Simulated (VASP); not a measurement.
VASP runs on MoTe2 (atoms displaced from the space group 194 structure) share one base input (PBE GGA, plane waves, VASP's PBE PAW potentials (set 64)) and change the settings named in each case.

KPOINTS:
```
Automatic mesh
0
Gamma
5 5 1
0 0 0
```

**INCAR**
```
SYSTEM = MoTe2
PREC = Accurate; ENCUT = 300; LREAL = .FALSE.
LASPH = .TRUE.
EDIFF = 1E-6; NELM = 100; ALGO = Normal
LMAXMIX = 4
ISMEAR = 0; SIGMA = 0.02
GGA = PE
ISIF = 2
LWAVE = .FALSE.; LCHARG = .FALSE.
```

**POSCAR**
```
MoTe2
1
    1.7600000000    -3.0484090000     0.0000000000
    1.7600000000     3.0484090000     0.0000000000
    0.0000000000     0.0000000000    13.9600000000
Te Mo
4 2
Direct
  0.3327260000   0.6685990000   0.8804880000
  0.6699670000   0.3364990000   0.3750550000
  0.6794430000   0.3420710000   0.1230430000
  0.3235260000   0.6616660000   0.6201130000
  0.3300610000   0.6489270000   0.2541070000
  0.6642770000   0.3422390000   0.7471940000
```

POTCAR, in this order: Te Mo_sv (PBE.64 set). Program: vasp_std.

| change | E(σ→0) (eV/atom) | pressure (GPa) | largest force (eV/Å) |
|---|---|---|---|
| base run | -5.9595 | 4.18 | 2.038 |
| IVDW = 10 | -6.3880 | 2.26 | 2.012 |
| IVDW = 11 | -6.2923 | 1.90 | 2.036 |
| IVDW = 12 | -6.4962 | 0.73 | 2.036 |
| IVDW = 13 | -6.5198 | 0.89 | 2.035 |
 Energies of different potentials or functionals have different zeros.  Unless said otherwise, spin-orbit coupling is left out, though it shifts the bands of the heavy elements here. At 300 eV the pressure can carry a Pulay error.

Left out are runs that ran out of time, are held back, or changed the cell or the kind of run, fixed moments of cells without a moment, rows past the twelfth, gaps on odd meshes, pressures of charged cells and columns that move by less than the noise.

The structure is a typed MoTe2 crystal. The cell was not relaxed at this level, its atoms were moved at random.
